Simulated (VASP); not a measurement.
A convergence study with VASP on Rh (fcc): a few settings are varied, all else stays as given below, so the limit is that of these other settings. The cell's lengths are 1 % over those of the tabulated start, so it is off equilibrium.

```
CELL_PARAMETERS angstrom
      0.00000     1.91900     1.91900
      1.91900     0.00000     1.91900
      1.91900     1.91900     0.00000
ATOMIC_POSITIONS crystal
  Rh 0.00000 0.00000 0.00000
```

These are PBEsol GGA, VASP's PBE PAW potentials (set 64) (plane waves; VASP) values and carry that method's errors. The last row used: ADDGRID = .TRUE., 500 eV cut-off, 18×18×18 Γ-centred mesh, first-order Methfessel-Paxton smearing of 0.10 eV, potentials Rh_pv.

```json
[
 {"setting": "ADDGRID = unset, ENCUT = 200, PREC = Low", "E (eV/atom)": "-7.6249", "pressure (GPa)": "-143.92", "plane waves": "100"},
 {"setting": "ADDGRID = unset, ENCUT = 200, PREC = Normal", "E (eV/atom)": "-7.6243", "pressure (GPa)": "-143.92", "plane waves": "100"},
 {"setting": "ADDGRID = .TRUE., ENCUT = 200, PREC = Normal", "E (eV/atom)": "-7.6243", "pressure (GPa)": "-143.91", "plane waves": "100"},
 {"setting": "ADDGRID = .TRUE., ENCUT = 200, PREC = Accurate", "E (eV/atom)": "-7.6282", "pressure (GPa)": "-143.89", "plane waves": "100"},
 {"setting": "ADDGRID = unset, ENCUT = 300, PREC = Low", "E (eV/atom)": "?", "pressure (GPa)": "?", "plane waves": "175"},
 {"setting": "ADDGRID = unset, ENCUT = 300, PREC = Normal", "E (eV/atom)": "?", "pressure (GPa)": "?", "plane waves": "175"},
 {"setting": "ADDGRID = .TRUE., ENCUT = 300, PREC = Normal", "E (eV/atom)": "-8.1254", "pressure (GPa)": "-12.58", "plane waves": "175"},
 {"setting": "ADDGRID = .TRUE., ENCUT = 300, PREC = Accurate", "E (eV/atom)": "-8.1254", "pressure (GPa)": "-12.58", "plane waves": "175"},
 {"setting": "ADDGRID = unset, ENCUT = 400, PREC = Low", "E (eV/atom)": "-8.1133", "pressure (GPa)": "-13.29", "plane waves": "271"},
 {"setting": "ADDGRID = unset, ENCUT = 400, PREC = Normal", "E (eV/atom)": "-8.1126", "pressure (GPa)": "-13.31", "plane waves": "271"},
 {"setting": "ADDGRID = .TRUE., ENCUT = 400, PREC = Normal", "E (eV/atom)": "-8.1126", "pressure (GPa)": "-13.31", "plane waves": "271"},
 {"setting": "ADDGRID = .TRUE., ENCUT = 400, PREC = Accurate", "E (eV/atom)": "-8.1126", "pressure (GPa)": "-13.31", "plane waves": "271"},
 {"setting": "ADDGRID = unset, ENCUT = 500, PREC = Low", "E (eV/atom)": "-8.1130", "pressure (GPa)": "-12.15", "plane waves": "370"},
 {"setting": "ADDGRID = unset, ENCUT = 500, PREC = Normal", "E (eV/atom)": "-8.1129", "pressure (GPa)": "-12.13", "plane waves": "370"},
 {"setting": "ADDGRID = .TRUE., ENCUT = 500, PREC = Normal", "E (eV/atom)": "-8.1129", "pressure (GPa)": "-12.13", "plane waves": "370"},
 {"setting": "ADDGRID = .TRUE., ENCUT = 500, PREC = Accurate", "E (eV/atom)": "-8.1129", "pressure (GPa)": "-12.13", "plane waves": "370"}
]
```

### Question
Some entries are withheld; supply them.

### Answer

- ADDGRID = unset, ENCUT = 300, PREC = Low, E (eV/atom): -8.1261
- ADDGRID = unset, ENCUT = 300, PREC = Low, pressure (GPa): -12.57
- ADDGRID = unset, ENCUT = 300, PREC = Normal, E (eV/atom): -8.1253
- ADDGRID = unset, ENCUT = 300, PREC = Normal, pressure (GPa): -12.59

Left out are rungs that failed or repeat a setting and relaxations that didn't move; long series are thinned to 24 rows.

The compound is Rh in the fcc structure. The cell was not relaxed at this level.
